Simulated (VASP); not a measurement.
ZrO₂ (fluorite), at 1.04 of the tabulated volume:

```xyz
3
Lattice="0.0000 2.5785 2.5785 2.5785 0.0000 2.5785 2.5785 2.5785 0.0000" Properties=species:S:1:pos:R:3 pbc="T T T"
Zr     0.0000     0.0000     0.0000
O      1.2892     1.2892     1.2892
O      3.8677     3.8677     3.8677
```

The highest filled band near X, direction along the valley's axis, from PBE with spin-orbit coupling in VASP (PAW); its two spin partners are averaged. The gap over the points computed is 3.24 eV, and the next band on that side lies 1.44 eV away at the edge.

Run with 520 eV cut-off, 8×8×8 Γ-centred mesh, Gaussian smearing of 0.050 eV, potentials Zr_sv O.

```json
[
 {"distance from the edge in k (1/Å)": "0.018", "distance in energy (meV)": "4.5"},
 {"distance from the edge in k (1/Å)": "0.025", "distance in energy (meV)": "8.6"},
 {"distance from the edge in k (1/Å)": "0.035", "distance in energy (meV)": "16.8"},
 {"distance from the edge in k (1/Å)": "0.050", "distance in energy (meV)": "34.2"},
 {"distance from the edge in k (1/Å)": "0.070", "distance in energy (meV)": "66.5"}
]
```

Fit E(1 + αE) = ħ²k²/2m* (ħ²/2m0 = 3.810 eV Å²) and predict the row at 0.095 1/Å.

Least squares on the energies gives the hole mass m* = 0.276 m0 and α = 0.24 per eV, and so 120.9 meV. The run gave 121.2 meV, +0.3 meV from the fit.

Left out are points under 3 meV from the edge, since the levels carry 0.1 meV, and points farther than half the way to the next band.

The compound is ZrO2 in the fluorite structure, the high-temperature cubic form, which is unstable at 0 K; the monoclinic form is the stable one. The cell was not relaxed at this level.
